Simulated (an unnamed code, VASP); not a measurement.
# Cross-check of FeCo35 between VASP and the unnamed code

Wanted: the spread between two codes on one cell, functional and k mesh. The structure shown is the end of the VASP relaxation below.

Main program and level: unnamed code; plane waves, with VASP 6.6.1 beside it; single point at PBEsol.

### 1. The structure

The cell holds 36 atoms: 1 Fe and 35 Co. Its edges and angles: a = 7.359 Å, b = 7.359 Å, c = 7.912 Å, α = 90.0°, β = 90.0°, γ = 120.0°. It derives from Co. Nearest the centre at fractional (0.000, 0.000, 0.000): Fe1 at 0.00 Å, Co24 at 2.45 Å, Co23 at 2.45 Å, Co36 at 2.45 Å, Co35 at 2.45 Å, Co20 at 2.45 Å, Co19 at 2.45 Å, Co7 at 2.46 Å.

### 2. VASP: relaxation, PBEsol

This run makes the geometry at which the two programs are then compared.

Lines of VASP's logs that name or quote its potential files are left out.

Contents of INCAR:

```
SYSTEM = FeCo35
PREC = Normal
ENCUT = 300
EDIFF = 1E-05
NELM = 120
ISMEAR = 1
SIGMA = 0.2
LREAL = Auto
ALGO = Fast
GGA = PS
NBANDS = 234
ISPIN = 2
MAGMOM = 3 2 2 2 2 2 2 2 2 2 2 2 2 2 2 2 2 2 2 2 2 2 2 2 2 2 2 2 2 2 2 2 2 2 2 2
LASPH = .TRUE.
LMAXMIX = 4
LORBIT = 11
LWAVE = .FALSE.
LCHARG = .TRUE.
KPAR = 4
NCORE = 2
IBRION = 2
NSW = 50
ISIF = 2
EDIFFG = -0.03
POTIM = 0.4
MAXMIX = 40
ISYM = 2
```

Contents of POSCAR:

```
FeCo35
1.0
    7.3594550337      0.0000000000      0.0000000000
   -3.6797275170      6.3734750172      0.0000000000
    0.0000000000      0.0000000000      7.9121717524
Fe Co
1 35
Direct
    0.0000000000      0.0000000000      0.0000000000
    0.0000000000      0.0000000000      0.5000000000
    0.0000000000      0.3333333300      0.0000000000
    0.0000000000      0.3333333300      0.5000000000
    0.0000000000      0.6666666700      0.0000000000
    0.0000000000      0.6666666700      0.5000000000
    0.3333333300      0.0000000000      0.0000000000
    0.3333333300      0.0000000000      0.5000000000
    0.3333333300      0.3333333300      0.0000000000
    0.3333333300      0.3333333300      0.5000000000
    0.3333333300      0.6666666700      0.0000000000
    0.3333333300      0.6666666700      0.5000000000
    0.6666666700      0.0000000000      0.0000000000
    0.6666666700      0.0000000000      0.5000000000
    0.6666666700      0.3333333300      0.0000000000
    0.6666666700      0.3333333300      0.5000000000
    0.6666666700      0.6666666700      0.0000000000
    0.6666666700      0.6666666700      0.5000000000
    0.1111111100      0.2222222200      0.2500000000
    0.1111111100      0.2222222200      0.7500000000
    0.1111111100      0.5555555600      0.2500000000
    0.1111111100      0.5555555600      0.7500000000
    0.1111111100      0.8888888900      0.2500000000
    0.1111111100      0.8888888900      0.7500000000
    0.4444444400      0.2222222200      0.2500000000
    0.4444444400      0.2222222200      0.7500000000
    0.4444444400      0.5555555600      0.2500000000
    0.4444444400      0.5555555600      0.7500000000
    0.4444444400      0.8888888900      0.2500000000
    0.4444444400      0.8888888900      0.7500000000
    0.7777777800      0.2222222200      0.2500000000
    0.7777777800      0.2222222200      0.7500000000
    0.7777777800      0.5555555600      0.2500000000
    0.7777777800      0.5555555600      0.7500000000
    0.7777777800      0.8888888900      0.2500000000
    0.7777777800      0.8888888900      0.7500000000
```

Contents of KPOINTS:

```
Automatic mesh
0
Gamma
5 5 4
0 0 0
```

PAW data sets: Fe and Co (PBE family, release 64).

Started as:

```
$ mpirun -np 8 vasp_std
```

Numbers of over 12 decimals in the logs are rounded to 6 here.

Output:

```text
[banner, memory and clock lines left out]
running    8 mpi-ranks, on    1 nodes
[...]
|                                                                             |
|               ----> ADVICE to this user running VASP <----                  |
|                                                                             |
|     You enforced a specific xc type in the INCAR file but a different       |
|     [... a line on the potential file left out ...]
|     I HOPE YOU KNOW WHAT YOU ARE DOING!                                     |
|                                                                             |

 LDA part: xc-table for (Slater+PW92), standard interpolation
 POSCAR, INCAR and KPOINTS ok, starting setup
[...]
entering main loop
       N       E                     dE             d eps       ncg     rms          rms(c)
DAV:   1     0.213145756200E+04    0.21315E+04   -0.88326E+04 14120   0.125E+03
DAV:   2    -0.714048622918E+02   -0.22029E+04   -0.20379E+04 14040   0.315E+02
DAV:   3    -0.313725260875E+03   -0.24232E+03   -0.19426E+03 14062   0.132E+02
DAV:   4    -0.323132871705E+03   -0.94076E+01   -0.92683E+01 15002   0.318E+01
[...]
RMM:  23    -0.279929173331E+03    0.10404E-03   -0.14685E-04 14092   0.374E-02    0.766E-02
RMM:  24    -0.279929185426E+03   -0.12095E-04   -0.76052E-05 13078   0.196E-02    0.615E-02
RMM:  25    -0.279929176349E+03    0.90769E-05   -0.24980E-05  9254   0.152E-02
   1 F= -.27992918E+03 E0= -.27994046E+03  d E =-.279929E+03  mag=    57.6041
[... from here on, the cycles between the ionic steps are left out ...]
   2 F= -.27993953E+03 E0= -.27995067E+03  d E =-.103505E-01  mag=    57.6148
   3 F= -.27994147E+03 E0= -.27995252E+03  d E =-.122975E-01  mag=    57.6254
   4 F= -.27994167E+03 E0= -.27995267E+03  d E =-.124922E-01  mag=    57.6309
   5 F= -.27994166E+03 E0= -.27995268E+03  d E =-.124885E-01  mag=    57.6297
   6 F= -.27994221E+03 E0= -.27995322E+03  d E =-.540939E-03  mag=    57.6293
 trial-energy change:   -0.000541  1 .order   -0.000501   -0.000748   -0.000253
 step:   1.4881(harm=  1.7147)  dis= 0.00190  next Energy=  -279.942247 (dE=-0.582E-03)
 reached required accuracy - stopping structural energy minimisation
```

Parts of OUTCAR (step 2):

```text
  Total        1.7939832      1.7939832      2.8836409     -0.0000000     -0.0000000      0.0000000
  in kB        7.7448196      7.7448196     12.4489898     -0.0000000     -0.0000000      0.0000000
  external PRESSURE =       9.3128763 kB  Pullay stress =       0.0000000 kB

 POSITION                                       TOTAL-FORCE (eV/Angst)
 -----------------------------------------------------------------------------------
     -3.67973      6.37348      0.00000         0.000000      0.000000     -0.000000
     -3.67973      6.37348      3.95609         0.000000      0.000000     -0.000000
      6.12723      2.13219      0.00000         0.009213     -0.004925     -0.000000
     -1.22778      2.12684      3.95609        -0.008798      0.003912     -0.000000
      4.91015      4.24024      0.00000         0.000341      0.010441     -0.000000
     -2.45172      4.24677      3.95609        -0.001011     -0.009576     -0.000000
      2.46264      0.00104      0.00000        -0.008872     -0.005516     -0.000000
     -1.22395      6.37334      3.95609         0.007787      0.005664     -0.000000
      1.23222      2.13219      0.00000        -0.009213     -0.004925     -0.000000
      1.22778      2.12684      3.95609         0.008798      0.003912     -0.000000
     -0.00000      4.24898      0.00000         0.000000      0.000000     -0.000000
     -0.00000      4.24898      3.95609         0.000000      0.000000     -0.000000
      4.89681      0.00104      0.00000         0.008872     -0.005516     -0.000000
      1.22395      6.37334      3.95609        -0.007787      0.005664     -0.000000
[...]
-----------------------------------------------------------------------------------
    total drift:                               -0.000033      0.000019     -0.000000

  FREE ENERGIE OF THE ION-ELECTRON SYSTEM (eV)
  ---------------------------------------------------
  free  energy   TOTEN  =      -279.9422057540 eV

  energy  without entropy=     -279.9752596082  energy(sigma->0) =     -279.95322371

 reached required accuracy - stopping structural energy minimisation

 magnetization (x)
# of ion       s       p       d       tot
------------------------------------------
    1       -0.008  -0.040   2.473   2.424
    2       -0.015  -0.051   1.631   1.565
    3       -0.016  -0.051   1.646   1.579
    4       -0.015  -0.050   1.657   1.592
    5       -0.016  -0.051   1.646   1.579
    6       -0.015  -0.050   1.657   1.592
    7       -0.016  -0.051   1.646   1.579
    8       -0.015  -0.050   1.657   1.592
    9       -0.016  -0.051   1.646   1.579
   10       -0.015  -0.050   1.657   1.592
   11       -0.016  -0.050   1.641   1.576
   12       -0.015  -0.051   1.654   1.588
   13       -0.016  -0.051   1.646   1.579
[...]
--------------------------------------------------
tot         -0.543  -1.812  60.162  57.807

[... 1 further part left out ...]
```

The magnetic state follows from one typed start and may not be the lowest. The PAW data sets were made with PBE, which is usual practice but a small mismatch for other functionals. The run keeps the 12 symmetry operations of its start, so it cannot find a distortion of lower symmetry.

[end of part 1 of 2]

[Lines on the potential files, build, host, timing and source positions are cut from VASP's logs without a mark.]

[Logs are printed without paths, hosts, clocks, repeated set-up lines and the standing remarks that a program may print on its own settings, such as how far it seeks lower states.]

[Hosts, paths, dates, database ids (printed as entryN), source tags and the programs' standing remarks are cut or masked in the printed files.]
